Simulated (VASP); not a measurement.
# Ta3W (Fm-3m) in VASP: relaxation of cell and atoms with PBEsol

Aim: the relaxation of cell and atoms of Ta3W with PBEsol.

Program: VASP 6.6.1. These are calculated values, not measurements. Logs are shortened: lines on timing, memory, paths and dates and some standing lists are left out, and cuts for length are marked.

## Step 1: The cell of the first run

Symmetry: Fm-3m, No. 225, cubic system. Conventional cell: a = 6.700 Å, b = 6.700 Å, c = 6.700 Å, α = 90.00°, β = 90.00°, γ = 90.00°. W (site symmetry m-3m) has 14 Ta at 2.90 to 3.35 Å within 3.8 Å. Within 3.8 Å of Ta (site symmetry m-3m) lie 8 Ta at 2.90 Å and 6 W at 3.35 Å. Ta (site symmetry -43m) has 4 W at 2.90 Å and 10 Ta at 2.90 to 3.35 Å within 3.8 Å.

## Step 2: Relaxation of cell and atoms, PBEsol

The input, INCAR:

```
SYSTEM = Ta3W
ALGO     = Normal         ! electronic algorithm
EDIFF    = 1E-7           ! SCF threshold, eV
EDIFFG   = -0.02          ! ionic threshold
ENCUT    = 500            ! plane-wave cutoff, eV
GGA      = PS             ! functional
GGA_COMPAT= .FALSE.      
IBRION   = 2              ! ionic algorithm
ISIF     = 3              ! what is computed and relaxed
ISMEAR   = 1              ! smearing method
LASPH    = .TRUE.         ! aspherical terms in the spheres
LCHARG   = .FALSE.        ! write CHGCAR
LREAL    = .FALSE.        ! projectors in reciprocal space
LWAVE    = .FALSE.        ! write WAVECAR
NELM     = 120            ! most SCF steps
NELMIN   = 4            
NSW      = 80             ! ionic steps
PREC     = Accurate       ! precision mode
SIGMA    = 0.05           ! smearing width, eV
```

The input, KPOINTS:

```
k-points
0
G
  7 7 7
  0 0 0
```

The input, POSCAR:

```
Ta3W
1.0
    0.0000000000      3.3500000000      3.3500000000
    3.3500000000      0.0000000000      3.3500000000
    3.3500000000      3.3500000000      0.0000000000
W Ta
1 3
Direct
    0.0000000000      0.0000000000      0.0000000000
    0.5000000000      0.5000000000      0.5000000000
    0.2500000000      0.2500000000      0.2500000000
    0.7500000000      0.7500000000      0.7500000000
```

Potentials or basis: VASP PAW PBE potentials, release 64 (W_sv, Ta_pv).

The run is started by

```bash
$ cat potpaw_PBE.64/W_sv/POTCAR potpaw_PBE.64/Ta_pv/POTCAR > POTCAR
$ mpirun -np 1 vasp_std > vasp.out
```

OUTCAR:

```text
SYSTEM = Ta3W
   EDIFF = 1E-7
   EDIFFG = -0.02
   ENCUT = 500
   GGA = PS
   IBRION = 2
   ISIF = 3
   ISMEAR = 1
   LASPH = .TRUE.
   LREAL = .FALSE.
   NELM = 120
   NELMIN = 4
   NSW = 80
   PREC = Accurate

 ion  position               nearest neighbor table
   1  0.000  0.000  0.000-   4 2.90   4 2.90   4 2.90   3 2.90   4 2.90   3 2.90   3 2.90   3 2.90
                             2 3.35   2 3.35   2 3.35   2 3.35   2 3.35   2 3.35
   2  0.500  0.500  0.500-   3 2.90   3 2.90   3 2.90   3 2.90   4 2.90   4 2.90   4 2.90   4 2.90
                             1 3.35   1 3.35   1 3.35   1 3.35   1 3.35   1 3.35
   3  0.250  0.250  0.250-   1 2.90   1 2.90   1 2.90   1 2.90   2 2.90   2 2.90   2 2.90   2 2.90
                             4 3.35   4 3.35   4 3.35   4 3.35   4 3.35   4 3.35
   4  0.750  0.750  0.750-   2 2.90   2 2.90   2 2.90   1 2.90   2 2.90   1 2.90   1 2.90   1 2.90
                             3 3.35   3 3.35   3 3.35   3 3.35   3 3.35   3 3.35

  LATTYP: Found a face centered cubic cell.
 ALAT       =     6.7000000000

  Lattice vectors:

 A1 = (   0.0000000000,   3.3500000000,   3.3500000000)
 A2 = (   3.3500000000,   0.0000000000,   3.3500000000)
 A3 = (   3.3500000000,   3.3500000000,   0.0000000000)

Analysis of symmetry for initial positions (statically):
=====================================================================
 Subroutine PRICEL returns:
 Original cell was already a primitive cell.

 Routine SETGRP: Setting up the symmetry group for a
 face centered cubic supercell.

 Subroutine GETGRP returns: Found 48 space group operations
 (whereof 48 operations were pure point group operations)
 out of a pool of 48 trial point group operations.

The static configuration has the point symmetry O_h .

Analysis of symmetry for dynamics (positions and initial velocities):
=====================================================================
 Subroutine PRICEL returns:
 Original cell was already a primitive cell.

 Routine SETGRP: Setting up the symmetry group for a
 face centered cubic supercell.

 Subroutine GETGRP returns: Found 48 space group operations
 (whereof 48 operations were pure point group operations)
 out of a pool of 48 trial point group operations.

The dynamic configuration has the point symmetry O_h .

 Subroutine INISYM returns: Found 48 space group operations
 (whereof 48 operations are pure point group operations),
 and found     1 'primitive' translations

----------------------------------------------------------------------------------------

                                     Primitive cell

  volume of cell :      75.1908

  direct lattice vectors                    reciprocal lattice vectors
     0.000000000  3.350000000  3.350000000    -0.149253731  0.149253731  0.149253731
     3.350000000  0.000000000  3.350000000     0.149253731 -0.149253731  0.149253731
     3.350000000  3.350000000  0.000000000     0.149253731  0.149253731 -0.149253731

  length of vectors
     4.737615434  4.737615434  4.737615434     0.258515046  0.258515046  0.258515046

  position of ions in fractional coordinates (direct lattice)
     0.000000000  0.000000000  0.000000000
     0.500000000  0.500000000  0.500000000
     0.250000000  0.250000000  0.250000000
     0.750000000  0.750000000  0.750000000

  ion indices of the primitive-cell ions
   primitive index   ion index
                 1           1
                 2           2
                 3           3
                 4           4

----------------------------------------------------------------------------------------

 KPOINTS: k-points

Automatic generation of k-mesh.
 Grid dimensions read from file:
 generate k-points for:    7    7    7

 Generating k-lattice:

  Cartesian coordinates                     Fractional coordinates (reciprocal lattice)
    -0.021321962  0.021321962  0.021321962     0.142857143  0.000000000  0.000000000
     0.021321962 -0.021321962  0.021321962     0.000000000  0.142857143  0.000000000
     0.021321962  0.021321962 -0.021321962     0.000000000  0.000000000  0.142857143

  Length of vectors
     0.036930721  0.036930721  0.036930721

  Shift w.r.t. Gamma in fractional coordinates (k-lattice)
     0.000000000  0.000000000  0.000000000

 Subroutine IBZKPT returns following result:
 ===========================================

 Found     20 irreducible k-points:

 Following reciprocal coordinates:
            Coordinates               Weight
  0.000000  0.000000  0.000000      1.000000
  0.142857  0.000000  0.000000      8.000000
  0.285714  0.000000  0.000000      8.000000
  0.428571  0.000000  0.000000      8.000000
  0.142857  0.142857  0.000000      6.000000
  0.285714  0.142857  0.000000     24.000000
[... 12 lines left out ...]
 -0.428571  0.428571  0.142857     24.000000
 -0.285714  0.428571  0.142857     24.000000
   k-points           NKPTS =     20   k-points in BZ     NKDIM =     20   number of bands    NBANDS=     28
   number of dos      NEDOS =    301   number of ions     NIONS =      4
   total plane-waves  NPLWV =  46656
   dimension x,y,z NGX =    36 NGY =   36 NGZ =   36
   dimension x,y,z NGXF=    72 NGYF=   72 NGZF=   72
   ions per type =               1   3
   NGX,Y,Z   is equivalent  to a cutoff of  12.63, 12.63, 12.63 a.u.
   NGXF,Y,Z  is equivalent  to a cutoff of  25.27, 25.27, 25.27 a.u.
 SYSTEM =  Ta3W
   PREC   = accura    normal or accurate (medium, high low for compatibility)
   ISTART =      0    job   : 0-new  1-cont  2-samecut
   ICHARG =      2    charge: 1-file 2-atom 10-const
   ISPIN  =      1    spin polarized calculation?
   LNONCOLLINEAR =      F non collinear calculations
   LSORBIT =      F    spin-orbit coupling
   LASPH  =      T    aspherical Exc in radial PAW
   ENCUT  =  500.0 eV  36.75 Ry    6.06 a.u.   8.64  8.64  8.64*2*pi/ulx,y,z
   NELM   =    120;   NELMIN=  4; NELMDL= -5     # of ELM steps
   EDIFF  = 0.1E-06   stopping-criterion for ELM
   LREAL  =      F    real-space projection
   EDIFFG = -.2E-01   stopping-criterion for IOM
   NSW    =     80    number of steps for IOM
   IBRION =      2    ionic relax: 0-MD 1-quasi-New 2-CG
   NFREE  =      1    steps in history (QN), initial steepest desc. (CG)
   ISIF   =      3    stress and relaxation
   ISYM   =      2    0-nonsym 1-usesym 2-fastsym
   POTIM  = 0.5000    time-step for ionic-motion
   TEBEG  =    0.0;   TEEND  =   0.0 temperature during run
   PSTRESS=    0.0 pullay stress
   NELECT =      47.0000    total number of electrons
   NUPDOWN=      -1.0000    fix difference up-down
   EMIN   =  10.00;   EMAX   =-10.00  energy-range for DOS
   EFERMI =   0.00;   METHOD = LEGACY
   ISMEAR =     1;   SIGMA  =   0.05  broadening in eV -4-tet -1-fermi 0-gaus
   EFERMI_NEDOS =   21; number of points for ismear=-14 and -15
   IALGO  =     38    algorithm
   IMIX   =      4    mixing-type and parameters
     AMIX     =   0.40;   BMIX     =  1.00
     AMIX_MAG =   1.60;   BMIX_MAG =  1.00
  volume/ion in A,a.u.               =      18.80       126.85
  Fermi-wavevector in a.u.,A,eV,Ry     =   1.399757  2.645157 26.658162  1.959320
  Thomas-Fermi vector in A             =   2.522785
   LORBIT       =      0    0 simple, 1 ext, 2 COOP (PROOUT), +10 PAW based schemes
   GGA     = PS    functional components
   LHFCALC =     F    Hartree Fock is set to
   AEXX    =    0.0000 exact exchange contribution
   IVDW    =     0    specifies the selected vdW correction
   LEPSILON=     F    determine dielectric tensor
   LRPA    =     F    only Hartree local field effects (RPA)
 conjugate gradient relaxation of ions
 non-spin polarized calculation
 Methfessel and Paxton  Order N= 1 SIGMA  =   0.05
  energy-cutoff  :      500.00
  volume of cell :       75.19
 maximum number of plane-waves:      1922
   NGX = 17   NGY = 17   NGZ = 17

--------------------------------------- Ionic step        1  -------------------------------------------

 number of electron      46.9999998 magnetization

 Free energy of the ion-electron system (eV)
  ---------------------------------------------------
  ext. energy  EPLUGINS =         0.00000000
  ---------------------------------------------------
  free energy    TOTEN  =       -51.18731593 eV

  energy without entropy =      -51.18490995  energy(sigma->0) =      -51.18651394

------------------------ aborting loop because EDIFF is reached ----------------------------------------

  FORCE on cell =-STRESS in cart. coord.  units (eV):
  Direction    XX          YY          ZZ          XY          YZ          ZX
  --------------------------------------------------------------------------------------
  -------------------------------------------------------------------------------------
  Total       -8.9750611     -8.9750611     -8.9750611     -0.0000000     -0.0000000     -0.0000000
  in kB     -191.2421336   -191.2421336   -191.2421336     -0.0000000     -0.0000000     -0.0000000
  external PRESSURE =    -191.2421336 kB  Pullay stress =       0.0000000 kB

 VOLUME and BASIS-vectors are now :
 -----------------------------------------------------------------------------
  energy-cutoff  :      500.00
  volume of cell :       75.19
      direct lattice vectors                 reciprocal lattice vectors
     0.000000000  3.350000000  3.350000000    -0.149253731  0.149253731  0.149253731
     3.350000000  0.000000000  3.350000000     0.149253731 -0.149253731  0.149253731
     3.350000000  3.350000000  0.000000000     0.149253731  0.149253731 -0.149253731
[... 115 lines left out ...]
 POSITION                                       TOTAL-FORCE (eV/Angst)
 -----------------------------------------------------------------------------------
      3.24634      6.49269      3.24634         0.000000     -0.000000      0.000000
      3.24634      3.24634      3.24634         0.000000     -0.000000      0.000000
      1.62317      1.62317      1.62317        -0.000000     -0.000000     -0.000000
      4.86952      4.86952      4.86952        -0.000000      0.000000      0.000000
 -----------------------------------------------------------------------------------
    total drift:                                0.000000      0.000000      0.000000

  FREE ENERGIE OF THE ION-ELECTRON SYSTEM (eV)
  ---------------------------------------------------
  free  energy   TOTEN  =       -51.6297420110 eV

  energy  without entropy=      -51.6291221136  energy(sigma->0) =      -51.62953538

--------------------------------------- Ionic step        5  -------------------------------------------

 number of electron      46.9999997 magnetization

 Free energy of the ion-electron system (eV)
  ---------------------------------------------------
  ext. energy  EPLUGINS =         0.00000000
  ---------------------------------------------------
  free energy    TOTEN  =       -51.62993763 eV

  energy without entropy =      -51.62946331  energy(sigma->0) =      -51.62977952

 E-fermi :   6.6537     XC(G=0): -13.0890

 val. band max:        6.6243960603   @ k =  -0.4286   0.2857   0.1429
 cond. band min:       6.6558780333   @ k =   0.4286   0.2857   0.0000
 fundamental gap:      0.0314819730
 Fermi energy:         6.6536722691

 k-point     1 :       0.0000    0.0000    0.0000
  band No.  band energies     occupation
      1     -66.4589      2.00000
      2     -30.7107      2.00000
      3     -30.7107      2.00000
      4     -30.7107      2.00000
      5     -27.0666      2.00000
      6     -27.0666      2.00000
[... 20 lines left out ...]
     27      10.2731      0.00000
[... 610 lines left out ...]
 POSITION                                       TOTAL-FORCE (eV/Angst)
 -----------------------------------------------------------------------------------
      0.00000      0.00000      0.00000         0.000000      0.000000      0.000000
      3.24420      3.24420      3.24420         0.000000      0.000000      0.000000
      1.62210      1.62210      1.62210         0.000000     -0.000000      0.000000
      4.86630      4.86630      4.86630        -0.000000     -0.000000     -0.000000
 -----------------------------------------------------------------------------------
    total drift:                                0.000000      0.000000      0.000000

  FREE ENERGIE OF THE ION-ELECTRON SYSTEM (eV)
  ---------------------------------------------------
  free  energy   TOTEN  =       -51.6299376269 eV

  energy  without entropy=      -51.6294633058  energy(sigma->0) =      -51.62977952

 reached required accuracy - stopping structural energy minimisation
```

Run time: 2.5 min. Hardware: 1 thread of Intel Xeon Platinum 8259CL at 2.50GHz (Skylake/Cascade Lake), shared host; peak memory 0.23 GiB.

Results:

```
Free energy                           : -51.6299 eV
Relaxed volume                        : 17.07 Å³/atom
Relaxed cell                          : a = 4.588 Å, b = 4.588 Å, c = 4.588 Å, α = 60.00°, β = 60.00°, γ = 60.00°
Space group after relaxing (to 0.1 Å) : Fm-3m (No. 225)
Pressure after relaxing               : 0.0 GPa
Band gap on the k mesh                : zero (an odd number of electrons rules out a gap without spin polarisation)
```

Final structure:
```yaml
crystal:
  lattice:
    - [0.00000, 3.24420, 3.24420]
    - [3.24420, 0.00000, 3.24420]
    - [3.24420, 3.24420, 0.00000]
  atoms:
    - { symbol: W, position: [0.00000, 0.00000, 0.00000] }
    - { symbol: Ta, position: [0.50000, 0.50000, 0.50000] }
    - { symbol: Ta, position: [0.25000, 0.25000, 0.25000] }
    - { symbol: Ta, position: [0.75000, 0.75000, 0.75000] }
```

Caveat: the PAW data sets were made with another functional, which shifts forces and pressure a little; spin-orbit coupling is left out, which moves the levels of the heavy elements.
